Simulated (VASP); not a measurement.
Calculation: LDA (Ceperley-Alder, Perdew-Zunger), VASP's LDA PAW potentials (set 64) (plane waves; VASP 6.6.1).

VASP ran on this input.

INCAR:
```
LWAVE=.FALSE.
NSW=1
LEPSILON=.TRUE.
ALGO=Normal   ! blocked Davidson
NELM=100
ISMEAR=0   ! Gaussian
LREAL=.FALSE.
LASPH=.TRUE.
PREC=Accurate
ENCUT=400   ! plane-wave cut-off (eV)
SIGMA=0.01
SYSTEM=BeCl2
EDIFF=1E-8
LCHARG=.FALSE.
IBRION=8   ! DFPT with symmetry
```

### POSCAR
```
BeCl2
1.0
 -2.5254787459   4.7098538314   2.5652700754
  2.5254787459  -4.7098538314   2.5652700754
  2.5254787459   4.7098538314  -2.5652700754
Be Cl
2 4
Cartesian
  0.0000000000   0.0000000000   1.2826350377
  0.0000000000   0.0000000000   3.8479051131
  1.4368179671   5.7999566804   0.0000000000
  1.0886607788  -1.0901028490   2.5652700754
  1.4368179671   3.6197509824   2.5652700754
  1.0886607788   1.0901028490  -0.0000000000
```

KPOINTS:
```
Regular mesh
0
gamma
6 6 6
0 0 0
```

POTCAR, in this order: Be Cl (LDA.64 set). Program: vasp_std.

The resulting files:

**OUTCAR**
```


 HEAD OF MICROSCOPIC STATIC DIELECTRIC TENSOR (INDEPENDENT PARTICLE, excluding Hartree and local field effects)
 ------------------------------------------------------
           3.250705     0.000000     0.000000
           0.000000     3.267557     0.000000
           0.000000     0.000000     3.478621
 ------------------------------------------------------

 MACROSCOPIC STATIC DIELECTRIC TENSOR (including local field effects in DFT)
 ------------------------------------------------------
           2.753422     0.000000     0.000000
          -0.000000     2.784633     0.000000
           0.000000     0.000000     3.085269
 ------------------------------------------------------

 PIEZOELECTRIC TENSOR (including local field effects)  for field in x, y, z        (e  Angst)
          XX          YY          ZZ          XY          YZ          ZX
  --------------------------------------------------------------------------------
  x     0.00000     0.00000     0.00000     0.00000     0.00000     0.00000
  y     0.00000     0.00000     0.00000     0.00000     0.00000     0.00000
  z     0.00000     0.00000     0.00000     0.00000     0.00000     0.00000

 PIEZOELECTRIC TENSOR (including local field effects)  for field in x, y, z        (C/m^2)
          XX          YY          ZZ          XY          YZ          ZX
  --------------------------------------------------------------------------------
  x     0.00000     0.00000     0.00000     0.00000     0.00000     0.00000
  y     0.00000     0.00000     0.00000     0.00000     0.00000     0.00000
  z     0.00000     0.00000     0.00000     0.00000     0.00000     0.00000

 BORN EFFECTIVE CHARGES (including local field effects) (in |e|, cummulative output)
 ---------------------------------------------------------------------------------
 ion    1
    1     1.29069     0.00000     0.00000
    2    -0.00000     1.30732     0.00000
    3     0.00000     0.00000     2.21564
 ion    2
    1     1.29069     0.00000     0.00000
    2    -0.00000     1.30732     0.00000
    3     0.00000     0.00000     2.21564
 ion    3
    1    -0.64534     0.34573     0.00000
    2     0.36194    -0.65366     0.00000
    3     0.00000     0.00000    -1.10782
 ion    4
    1    -0.64534     0.34573     0.00000
    2     0.36194    -0.65366     0.00000
    3     0.00000     0.00000    -1.10782
 ion    5
    1    -0.64534    -0.34573     0.00000
    2    -0.36194    -0.65366     0.00000
    3     0.00000     0.00000    -1.10782
 ion    6
    1    -0.64534    -0.34573     0.00000
    2    -0.36194    -0.65366     0.00000
    3     0.00000     0.00000    -1.10782

   1 f  =   20.977332 THz   131.804463 2PiTHz  699.728471 cm-1    86.755234 meV

   2 f  =   18.130013 THz   113.914231 2PiTHz  604.752135 cm-1    74.979675 meV

   3 f  =   17.887613 THz   112.391188 2PiTHz  596.666546 cm-1    73.977190 meV

   4 f  =   15.309219 THz    96.190658 2PiTHz  510.660571 cm-1    63.313813 meV

   5 f  =   13.417727 THz    84.306068 2PiTHz  447.567210 cm-1    55.491237 meV

   6 f  =   13.417419 THz    84.304132 2PiTHz  447.556935 cm-1    55.489963 meV

   7 f  =   10.074829 THz    63.302015 2PiTHz  336.060107 cm-1    41.666124 meV

   8 f  =    8.361472 THz    52.536677 2PiTHz  278.908681 cm-1    34.580254 meV

   9 f  =    8.331883 THz    52.350767 2PiTHz  277.921715 cm-1    34.457886 meV

  10 f  =    5.136936 THz    32.276321 2PiTHz  171.349743 cm-1    21.244651 meV

  11 f  =    5.003660 THz    31.438925 2PiTHz  166.904142 cm-1    20.693467 meV

  12 f  =    4.957545 THz    31.149172 2PiTHz  165.365891 cm-1    20.502748 meV

  13 f  =    4.954618 THz    31.130784 2PiTHz  165.268274 cm-1    20.490645 meV

  14 f  =    4.353051 THz    27.351026 2PiTHz  145.202149 cm-1    18.002764 meV

  15 f  =    2.224163 THz    13.974828 2PiTHz   74.190092 cm-1     9.198395 meV

  16 f/i=    0.000732 THz     0.004596 2PiTHz    0.024402 cm-1     0.003025 meV

  17 f/i=    0.010047 THz     0.063127 2PiTHz    0.335133 cm-1     0.041551 meV

  18 f/i=    0.011992 THz     0.075349 2PiTHz    0.400018 cm-1     0.049596 meV

 MACROSCOPIC STATIC DIELECTRIC TENSOR IONIC CONTRIBUTION
 ------------------------------------------------------
           0.506692    -0.000000    -0.000000
          -0.000000     0.497669     0.000000
          -0.000000     0.000000     1.898085
 ------------------------------------------------------

 ELASTIC MODULI CONTR FROM IONIC RELAXATION (kBar)
 Direction    XX          YY          ZZ          XY          YZ          ZX
 --------------------------------------------------------------------------------
 XX        -445.0311   -364.1742   -353.7473     -0.0000     -0.0000      0.0000
 YY        -364.1742   -415.5944   -338.7834     -0.0000     -0.0000     -0.0000
 ZZ        -353.7473   -338.7834   -301.8638     -0.0000     -0.0000     -0.0000
 XY          -0.0000     -0.0000     -0.0000   -395.3088     -0.0000      0.0000
 YZ          -0.0000     -0.0000     -0.0000     -0.0000   -362.3407      0.0000
 ZX          -0.0000     -0.0000     -0.0000      0.0000      0.0000   -381.6086
 --------------------------------------------------------------------------------
...
```
(Selected blocks of OUTCAR.)

The structure comes from a computed database's BeCl2 entry (Ibam), a phase known from measurement. It was relaxed first, which changed the volume by -13 %.
